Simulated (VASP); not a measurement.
All values below come from PBE GGA, VASP's PBE PAW potentials (set 64) (plane waves; VASP).

A VASP calculation is set up with these files.

KPOINTS:
```
Automatic mesh
0
Gamma
1 1 1
0 0 0
```

POSCAR:
```
C36Si35
1.0
  4.6409808259  -8.0384148410   0.0000000000
  4.6409808259   8.0384148410   0.0000000000
  0.0000000000   0.0000000000  10.1276834097
Si C
35 36
direct
  0.0000000000   0.0000000000   0.0000000000
  0.9986750000   0.9935190000   0.5028560000
  0.2200850000   0.1094860000   0.7476040000
  0.1122240000   0.2220930000   0.2523140000
  0.0000000000   0.3333330000   0.0000000000
  0.0001120000   0.3317480000   0.4965490000
  0.2230820000   0.4445960000   0.7455800000
  0.1111110000   0.5555560000   0.2501800000
  0.0000000000   0.6666670000   0.0000000000
  0.0000000000   0.6666670000   0.5000000000
  0.2222220000   0.7777780000   0.7501800000
  0.1111110000   0.8888890000   0.2501800000
  0.3333330000   0.0000000000   0.0000000000
  0.3302200000   0.9970740000   0.5002590000
  0.5555560000   0.1111110000   0.7501800000
  0.4475130000   0.2288710000   0.2499970000
  0.3333330000   0.3333330000   0.0000000000
  0.5599170000   0.4495750000   0.7540550000
  0.4407220000   0.5552200000   0.2473410000
  0.3333330000   0.6666670000   0.0000000000
  0.3382410000   0.6709830000   0.4989270000
  0.5555560000   0.7777780000   0.7501800000
  0.4444440000   0.8888890000   0.2501800000
  0.6666670000   0.0000000000   0.0000000000
  0.6666670000   0.0000000000   0.5000000000
  0.8888890000   0.1111110000   0.7501800000
  0.7777780000   0.2222220000   0.2501800000
  0.6666670000   0.3333330000   0.0000000000
  0.6704650000   0.3402420000   0.4953440000
  0.8888890000   0.4444440000   0.7501800000
  0.7777780000   0.5555560000   0.2501800000
  0.6666670000   0.6666670000   0.0000000000
  0.6722270000   0.6716700000   0.5003710000
  0.8888890000   0.7777780000   0.7501800000
  0.7777780000   0.8888890000   0.2501800000
  0.0000000000   0.0000000000   0.8121600000
  0.0000000000   0.0000000000   0.3121600000
  0.2158890000   0.1078640000   0.5628170000
  0.1111110000   0.2222220000   0.0632900000
  0.0000000000   0.3333330000   0.8121600000
  0.0000000000   0.3333330000   0.3121600000
  0.2258780000   0.4457540000   0.5672040000
  0.1111110000   0.5555560000   0.0632900000
  0.0000000000   0.6666670000   0.8121600000
  0.0000000000   0.6666670000   0.3121600000
  0.2222220000   0.7777780000   0.5632900000
  0.1111110000   0.8888890000   0.0632900000
  0.3333330000   0.0000000000   0.8121600000
  0.3333330000   0.0000000000   0.3121600000
  0.5555560000   0.1111110000   0.5632900000
  0.4444440000   0.2222220000   0.0632900000
  0.3324580000   0.3296280000   0.8096660000
  0.3273980000   0.3287610000   0.3157480000
  0.5506570000   0.4441300000   0.5625610000
  0.4444440000   0.5555560000   0.0632900000
  0.3333330000   0.6666670000   0.8121600000
  0.3333330000   0.6666670000   0.3121600000
  0.5555560000   0.7777780000   0.5632900000
  0.4444440000   0.8888890000   0.0632900000
  0.6666670000   0.0000000000   0.8121600000
  0.6666670000   0.0000000000   0.3121600000
  0.8888890000   0.1111110000   0.5632900000
  0.7777780000   0.2222220000   0.0632900000
  0.6666670000   0.3333330000   0.8121600000
  0.6666670000   0.3333330000   0.3121600000
  0.8888890000   0.4444440000   0.5632900000
  0.7777780000   0.5555560000   0.0632900000
  0.6666670000   0.6666670000   0.8121600000
  0.6666670000   0.6666670000   0.3121600000
  0.8888890000   0.7777780000   0.5632900000
  0.7777780000   0.8888890000   0.0632900000
```

**INCAR**
```
# general
SYSTEM  = C36Si35
PREC    = Normal
ENCUT   = 400
LREAL   = Auto
LASPH   = .True.
ISYM    = 0
NELECT  = 286.0

# electronic loop
EDIFF   = 1E-5
NELM    = 100
NELMIN  = 4
ALGO    = Fast

# smearing
ISMEAR  = 0
SIGMA   = 0.05   # width (eV)

# functional
GGA     = PE

# spin
ISPIN   = 2   # spin-polarised
MAGMOM  = 71*0.0282
NUPDOWN = 2

# ions
IBRION  = 2
NSW     = 60
ISIF    = 2
EDIFFG  = -0.03   # ionic stop

# output
LWAVE   = .True.
LCHARG  = .False.
LORBIT  = 10
```

POTCAR, in this order: Si C (PBE.64 set). Program: vasp_gam.

The run wrote:

OSZICAR:
```
...
RMM:   9    -0.504274987546E+03   -0.60014E-06   -0.39382E-05   518   0.121E-02
   4 F= -.50427499E+03 E0= -.50427499E+03  d E =-.298667E+00  mag=     2.0000
       N       E                     dE             d eps       ncg     rms          rms(c)
DAV:   1    -0.504279720142E+03   -0.47332E-02   -0.11425E+00   824   0.244E+00    0.281E-01
RMM:   2    -0.504280042535E+03   -0.32239E-03   -0.15979E-02   720   0.294E-01    0.125E-01
RMM:   3    -0.504279855526E+03    0.18701E-03   -0.33401E-03   720   0.123E-01    0.779E-02
RMM:   4    -0.504279947588E+03   -0.92061E-04   -0.10389E-03   746   0.604E-02    0.501E-02
RMM:   5    -0.504279954664E+03   -0.70760E-05   -0.16083E-04   746   0.263E-02    0.303E-02
RMM:   6    -0.504279957271E+03   -0.26077E-05   -0.45672E-05   553   0.136E-02
   5 F= -.50427996E+03 E0= -.50427996E+03  d E =-.303637E+00  mag=     2.0000
       N       E                     dE             d eps       ncg     rms          rms(c)
DAV:   1    -0.504400213784E+03   -0.12026E+00   -0.32137E+01   752   0.121E+01    0.136E+00
RMM:   2    -0.504425047284E+03   -0.24834E-01   -0.46415E-01   720   0.155E+00    0.662E-01
RMM:   3    -0.504423412853E+03    0.16344E-02   -0.79443E-02   726   0.611E-01    0.400E-01
RMM:   4    -0.504424265281E+03   -0.85243E-03   -0.23416E-02   744   0.298E-01    0.210E-01
RMM:   5    -0.504424633449E+03   -0.36817E-03   -0.44605E-03   788   0.129E-01    0.119E-01
RMM:   6    -0.504424693781E+03   -0.60332E-04   -0.75956E-04   757   0.581E-02    0.568E-02
RMM:   7    -0.504424712967E+03   -0.19186E-04   -0.20919E-04   729   0.299E-02    0.158E-02
RMM:   8    -0.504424717834E+03   -0.48675E-05   -0.47561E-05   544   0.147E-02
   6 F= -.50442472E+03 E0= -.50442472E+03  d E =-.144761E+00  mag=     2.0000
       N       E                     dE             d eps       ncg     rms          rms(c)
DAV:   1    -0.504426438317E+03   -0.17254E-02   -0.61224E-01   832   0.167E+00    0.196E-01
RMM:   2    -0.504426942882E+03   -0.50457E-03   -0.90980E-03   720   0.216E-01    0.923E-02
RMM:   3    -0.504426932707E+03    0.10175E-04   -0.16314E-03   727   0.859E-02    0.594E-02
RMM:   4    -0.504426948353E+03   -0.15646E-04   -0.45190E-04   745   0.408E-02    0.361E-02
RMM:   5    -0.504426953146E+03   -0.47928E-05   -0.92038E-05   668   0.188E-02
   7 F= -.50442695E+03 E0= -.50442695E+03  d E =-.146996E+00  mag=     2.0000
       N       E                     dE             d eps       ncg     rms          rms(c)
DAV:   1    -0.504461640005E+03   -0.34692E-01   -0.11800E+01   752   0.774E+00    0.875E-01
RMM:   2    -0.504467833368E+03   -0.61934E-02   -0.18132E-01   720   0.991E-01    0.412E-01
RMM:   3    -0.504466341350E+03    0.14920E-02   -0.32209E-02   720   0.403E-01    0.242E-01
RMM:   4    -0.504466988371E+03   -0.64702E-03   -0.90195E-03   741   0.193E-01    0.142E-01
RMM:   5    -0.504467135719E+03   -0.14735E-03   -0.17740E-03   777   0.840E-02    0.799E-02
RMM:   6    -0.504467164185E+03   -0.28466E-04   -0.38660E-04   748   0.400E-02    0.359E-02
RMM:   7    -0.504467169238E+03   -0.50526E-05   -0.11094E-04   698   0.204E-02    0.143E-02
RMM:   8    -0.504467172024E+03   -0.27863E-05   -0.22611E-05   458   0.100E-02
   8 F= -.50446717E+03 E0= -.50446717E+03  d E =-.402189E-01  mag=     2.0000
       N       E                     dE             d eps       ncg     rms          rms(c)
DAV:   1    -0.504467792076E+03   -0.62284E-03   -0.16028E-01   816   0.904E-01    0.106E-01
RMM:   2    -0.504467873762E+03   -0.81686E-04   -0.24819E-03   720   0.115E-01    0.482E-02
RMM:   3    -0.504467853931E+03    0.19830E-04   -0.43700E-04   720   0.471E-02    0.297E-02
RMM:   4    -0.504467860429E+03   -0.64977E-05   -0.11715E-04   712   0.222E-02    0.190E-02
RMM:   5    -0.504467861804E+03   -0.13746E-05   -0.23399E-05   463   0.996E-03
   9 F= -.50446786E+03 E0= -.50446786E+03  d E =-.409087E-01  mag=     2.0000
       N       E                     dE             d eps       ncg     rms          rms(c)
DAV:   1    -0.504477007276E+03   -0.91468E-02   -0.21466E+00   768   0.353E+00    0.396E-01
RMM:   2    -0.504478120403E+03   -0.11131E-02   -0.39425E-02   720   0.463E-01    0.184E-01
RMM:   3    -0.504477818932E+03    0.30147E-03   -0.77858E-03   726   0.187E-01    0.102E-01
RMM:   4    -0.504477832514E+03   -0.13581E-04   -0.17947E-03   748   0.882E-02    0.639E-02
RMM:   5    -0.504477885036E+03   -0.52523E-04   -0.36843E-04   760   0.407E-02    0.306E-02
RMM:   6    -0.504477889482E+03   -0.44455E-05   -0.83519E-05   662   0.188E-02
  10 F= -.50447789E+03 E0= -.50447789E+03  d E =-.100277E-01  mag=     2.0000
       N       E                     dE             d eps       ncg     rms          rms(c)
DAV:   1    -0.504478042760E+03   -0.15772E-03   -0.27197E-02   832   0.398E-01    0.450E-02
RMM:   2    -0.504478053969E+03   -0.11209E-04   -0.47066E-04   720   0.510E-02    0.207E-02
RMM:   3    -0.504478048829E+03    0.51399E-05   -0.90243E-05   711   0.205E-02    0.115E-02
RMM:   4    -0.504478048965E+03   -0.13549E-06   -0.20841E-05   458   0.974E-03
  11 F= -.50447805E+03 E0= -.50447805E+03  d E =-.101872E-01  mag=     2.0000
       N       E                     dE             d eps       ncg     rms          rms(c)
DAV:   1    -0.504480496790E+03   -0.24480E-02   -0.67901E-01   748   0.201E+00    0.220E-01
RMM:   2    -0.504480696131E+03   -0.19934E-03   -0.12090E-02   720   0.257E-01    0.101E-01
RMM:   3    -0.504480562327E+03    0.13380E-03   -0.26598E-03   726   0.105E-01    0.478E-02
RMM:   4    -0.504480575263E+03   -0.12937E-04   -0.59862E-04   762   0.478E-02    0.270E-02
RMM:   5    -0.504480584398E+03   -0.91350E-05   -0.91137E-05   682   0.210E-02
  12 F= -.50448058E+03 E0= -.50448058E+03  d E =-.253543E-02  mag=     2.0000
       N       E                     dE             d eps       ncg     rms          rms(c)
DAV:   1    -0.504480715674E+03   -0.14041E-03   -0.23452E-02   808   0.374E-01    0.410E-02
RMM:   2    -0.504480721166E+03   -0.54922E-05   -0.40778E-04   720   0.474E-02    0.183E-02
RMM:   3    -0.504480715018E+03    0.61477E-05   -0.83958E-05   709   0.189E-02    0.890E-03
RMM:   4    -0.504480715024E+03   -0.52205E-08   -0.17488E-05   451   0.843E-03
  13 F= -.50448072E+03 E0= -.50448072E+03  d E =-.266606E-02  mag=     2.0000
       N       E                     dE             d eps       ncg     rms          rms(c)
DAV:   1    -0.504481748463E+03   -0.10334E-02   -0.16460E-01   760   0.955E-01    0.101E-01
RMM:   2    -0.504481814983E+03   -0.66519E-04   -0.24335E-03   720   0.113E-01    0.451E-02
RMM:   3    -0.504481797507E+03    0.17476E-04   -0.53324E-04   729   0.472E-02    0.246E-02
RMM:   4    -0.504481800030E+03   -0.25237E-05   -0.12641E-04   738   0.223E-02    0.161E-02
RMM:   5    -0.504481802588E+03   -0.25579E-05   -0.19387E-05   455   0.100E-02
  14 F= -.50448180E+03 E0= -.50448180E+03  d E =-.108756E-02  mag=     2.0000
       N       E                     dE             d eps       ncg     rms          rms(c)
DAV:   1    -0.504481856782E+03   -0.56752E-04   -0.13713E-02   824   0.275E-01    0.293E-02
RMM:   2    -0.504481862763E+03   -0.59811E-05   -0.21248E-04   720   0.334E-02    0.138E-02
RMM:   3    -0.504481862147E+03    0.61600E-06   -0.51009E-05   556   0.142E-02    0.813E-03
RMM:   4    -0.504481862322E+03   -0.17509E-06   -0.91776E-06   437   0.655E-03
  15 F= -.50448186E+03 E0= -.50448186E+03  d E =-.114730E-02  mag=     2.0000
       N       E                     dE             d eps       ncg     rms          rms(c)
DAV:   1    -0.504482400000E+03   -0.53785E-03   -0.11260E-01   736   0.762E-01    0.772E-02
RMM:   2    -0.504482475493E+03   -0.75493E-04   -0.17654E-03   720   0.951E-02    0.384E-02
RMM:   3    -0.504482473840E+03    0.16533E-05   -0.40707E-04   733   0.393E-02    0.228E-02
RMM:   4    -0.504482475420E+03   -0.15805E-05   -0.89104E-05   665   0.186E-02
  16 F= -.50448248E+03 E0= -.50448248E+03  d E =-.613098E-03  mag=     2.0000
```

OUTCAR:
```
------------------------ aborting loop because EDIFF is reached ----------------------------------------
  FORCE on cell =-STRESS in cart. coord.  units (eV):
  Direction    XX          YY          ZZ          XY          YZ          ZX
  --------------------------------------------------------------------------------------
  Total       28.0776171     28.1302243     15.5251567      0.0203473     -0.0130935     -0.0121880
  in kB       59.5320074     59.6435487     32.9174567      0.0431417     -0.0277618     -0.0258419
  external PRESSURE =      50.6976709 kB  Pullay stress =       0.0000000 kB
  volume of cell :      755.65
      direct lattice vectors                 reciprocal lattice vectors
     4.640980826 -8.038414841  0.000000000     0.107735847 -0.062201318  0.000000000
     4.640980826  8.038414841  0.000000000     0.107735847  0.062201318  0.000000000
     0.000000000  0.000000000 10.127683410     0.000000000  0.000000000  0.098739263
  FREE ENERGIE OF THE ION-ELECTRON SYSTEM (eV)
  ---------------------------------------------------
  free  energy   TOTEN  =      -504.4824754203 eV

  energy  without entropy=     -504.4824754203  energy(sigma->0) =     -504.48247542

 total charge

# of ion       s       p       d       tot
------------------------------------------
    1        0.697   0.984   0.000   1.682
    2        0.702   0.988   0.000   1.690
    3        0.700   0.984   0.000   1.683
    4        0.696   0.980   0.000   1.677
    5        0.697   0.984   0.000   1.681
    6        0.702   0.988   0.000   1.690
    7        0.700   0.984   0.000   1.683
    8        0.699   0.972   0.000   1.671
    9        0.697   0.973   0.000   1.670
   10        0.699   0.970   0.000   1.669
   11        0.702   0.969   0.000   1.671
   12        0.699   0.972   0.000   1.671
   13        0.697   0.984   0.000   1.681
   14        0.702   0.988   0.000   1.690
   15        0.700   0.971   0.000   1.671
   16        0.696   0.980   0.000   1.677
   17        0.692   0.956   0.000   1.649
   18        0.700   0.984   0.000   1.683
   19        0.696   0.980   0.000   1.676
   20        0.697   0.984   0.000   1.681
   21        0.702   0.988   0.000   1.690
   22        0.700   0.971   0.000   1.671
   23        0.700   0.974   0.000   1.674
   24        0.698   0.978   0.000   1.676
   25        0.700   0.977   0.000   1.676
   26        0.700   0.972   0.000   1.671
   27        0.700   0.974   0.000   1.674
   28        0.697   0.984   0.000   1.681
   29        0.702   0.988   0.000   1.690
   30        0.702   0.969   0.000   1.670
   31        0.699   0.972   0.000   1.671
   32        0.697   0.984   0.000   1.681
   33        0.702   0.988   0.000   1.690
   34        0.702   0.969   0.000   1.671
   35        0.700   0.975   0.000   1.674
   36        0.827   1.733   0.000   2.560
   37        0.826   1.728   0.000   2.553
   38        0.858   1.659   0.000   2.518
   39        0.832   1.734   0.000   2.566
   40        0.827   1.733   0.000   2.560
   41        0.826   1.728   0.000   2.554
   42        0.858   1.659   0.000   2.517
   43        0.826   1.722   0.000   2.547
   44        0.824   1.725   0.000   2.549
   45        0.825   1.729   0.000   2.555
   46        0.837   1.702   0.000   2.538
   47        0.826   1.722   0.000   2.547
   48        0.827   1.733   0.000   2.560
   49        0.826   1.728   0.000   2.554
   50        0.829   1.725   0.000   2.554
   51        0.832   1.734   0.000   2.565
   52        0.828   1.707   0.000   2.534
   53        0.836   1.761   0.000   2.597
   54        0.858   1.659   0.000   2.517
   55        0.832   1.734   0.000   2.566
   56        0.827   1.733   0.000   2.560
   57        0.826   1.728   0.000   2.553
   58        0.829   1.725   0.000   2.554
   59        0.827   1.734   0.000   2.561
   60        0.824   1.728   0.000   2.553
   61        0.825   1.731   0.000   2.556
   62        0.829   1.725   0.000   2.554
   63        0.827   1.734   0.000   2.561
   64        0.827   1.733   0.000   2.560
   65        0.826   1.728   0.000   2.554
   66        0.837   1.702   0.000   2.538
   67        0.826   1.722   0.000   2.547
   68        0.827   1.733   0.000   2.560
   69        0.826   1.728   0.000   2.553
   70        0.837   1.702   0.000   2.538
   71        0.827   1.734   0.000   2.561
--------------------------------------------------
tot         54.369  96.212   0.000 150.581

 magnetization (x)

# of ion       s       p       d       tot
------------------------------------------
    1        0.000   0.000   0.000   0.000
    2       -0.002  -0.002   0.000  -0.004
    3       -0.002  -0.004   0.000  -0.006
    4        0.000   0.000   0.000   0.001
    5        0.000   0.000   0.000   0.000
    6       -0.002  -0.002   0.000  -0.004
    7       -0.002  -0.004   0.000  -0.006
    8       -0.000  -0.000   0.000  -0.000
    9       -0.000   0.000   0.000   0.000
   10       -0.001  -0.001   0.000  -0.003
...
```
(Selected blocks of OUTCAR.)

**CONTCAR**
```
C36Si35
   1.00000000000000
     4.6409808258999998   -8.0384148409999998    0.0000000000000000
     4.6409808258999998    8.0384148409999998    0.0000000000000000
     0.0000000000000000    0.0000000000000000   10.1276834096999995
  Si              C
    35    36
Direct
     0.9989345385256287    0.0002539783794132    0.0003126444815333
     0.0023080260382106    0.0026978834329797    0.4995673913307302
     0.2215721204577755    0.1099230837604592    0.7507742645661898
     0.1174148503491706    0.2254248308073608    0.2506794530184326
     0.9990640419042653    0.3321306087431586    0.0002918146323133
     0.0025396963674509    0.3330296282765985    0.4995129181634310
     0.2217626710943868    0.4450281874080753    0.7507011104649712
     0.1114695512366014    0.5552772910054868    0.2511781735624695
     0.0000080075559916    0.6667080820791194    0.9997446030959996
     0.0000314359361729    0.6666864829864062    0.5002354062250003
     0.2228313674208529    0.7781250423010236    0.7489620769879991
     0.1114188548901864    0.8896936681502664    0.2512146071127343
     0.3345689297630068    0.0003471337484025    0.0003109183401083
     0.3336820749884472    0.0028694009808038    0.4995491108521260
     0.5552669942071167    0.1115326569225411    0.7510187638214031
     0.4412049779446653    0.2255329660039243    0.2507056901954751
     0.3332469543646218    0.3333017216597737    0.0035939247633727
     0.5566489495719026    0.4450477117761591    0.7507418287877273
     0.4411543732666811    0.5491973509842140    0.2506548493084291
     0.3346383402422373    0.6677026814635173    0.0002901619392565
     0.3337071741896794    0.6643461353942951    0.4995166030664969
     0.5553168527972936    0.7772779742656721    0.7510055966998406
     0.4439651814873956    0.8887985616482151    0.2513506231301206
     0.6666656774182341    0.0001027268320143    0.0006987822354649
     0.6666588889988652    0.0001601814854949    0.5008066240888760
     0.8895214444703058    0.1114397585238818    0.7510119758957802
     0.7779704781997048    0.2228028386989145    0.2513530684211321
     0.6663980707877712    0.3322043714152890    0.0003172590172041
     0.6639180593871796    0.3331323378310020    0.4995304623805687
     0.8886850439210113    0.4439132424858792    0.7489593113999684
     0.7769925528578885    0.5553393993211128    0.2511902563743293
     0.6663551045330741    0.6677461395789996    0.0003062313602903
     0.6638173237643146    0.6642949424263631    0.4995478097382984
     0.8885893499370873    0.7780523755917946    0.7489938643920867
     0.7778511997797123    0.8887806750213580    0.2513735469057016
     0.9984488982689628    0.9990259447838425    0.8140166533904565
     0.9999322180598165    0.0004508637424474    0.3120334500773901
     0.2089330873724677    0.0847494197470484    0.5706850572677437
     0.1076593411804427    0.2204787005080104    0.0595255040075695
     0.9986160856840177    0.3328284115412249    0.8139684755384032
     0.0000689994464328    0.3330213738591999    0.3120228193042109
     0.2092778168021830    0.4575913076262511    0.5706094584866517
     0.1111846951499809    0.5555708796695699    0.0613126074668082
     0.0000603360806082    0.6667192535964130    0.8116936649292741
     0.9999609208265466    0.6667768728146470    0.3122354040503949
     0.2233780136799736    0.7784284498845631    0.5601083660755412
     0.1111173436284682    0.8890192826406080    0.0613423290210919
     0.3339011675815928    0.9991052498804553    0.8139972246173484
     0.3336387831633689    0.0005698703171018    0.3120445042629028
     0.5556177403814140    0.1112246853135757    0.5616694674830361
     0.4461015561758057    0.2206046139224829    0.0595557974303496
     0.3332849335750452    0.3332775348837243    0.8132631042446300
     0.3332407411442989    0.3333672212310096    0.2922527891793945
     0.5816810149926985    0.4576297103487147    0.5706580849079470
     0.4460861708899804    0.5589018064294967    0.0594981822212119
     0.3339323122685270    0.6682039282365084    0.8139517313275764
     0.3337317375591384    0.6667344879788211    0.3119966594880800
     0.5556461213858698    0.7780487939391691    0.5616804286173618
     0.4451484522898499    0.8893427732774287    0.0625240376741317
     0.6667168683781761    0.0001196371202932    0.8128413006260544
     0.6666454384218614    0.0001634141727196    0.3133973388062909
     0.8887778906340876    0.1111252183210462    0.5616841136542965
     0.7774632881946588    0.2216265427567055    0.0624978937009536
     0.6676657375079007    0.3329141428951294    0.8139941318140226
     0.6661520823083267    0.3331171300382653    0.3120640953682796
     0.8884084922333250    0.4433418571825186    0.5600977760491391
     0.7777282186503770    0.5556961791195399    0.0613328330180780
     0.6675841747079040    0.6681864216429645    0.8139873493895308
     0.6661527150984959    0.6667297893042006    0.3120254983131934
     0.8882643551244692    0.7782902540476688    0.5601330448291969
     0.7773780924980100    0.8893329258366492    0.0625600966056166
```

At this cut-off the stress carries a Pulay error, which pulls relaxed volumes low. The cell is charged, with a uniform compensating background. The supercell is sampled at Γ alone, which is coarse: total energies, pressure and levels can be off, energies of defects by several tenths of an eV.

The cell is a supercell with a defect, built from SiC (4h): vac_Si, charge -2.
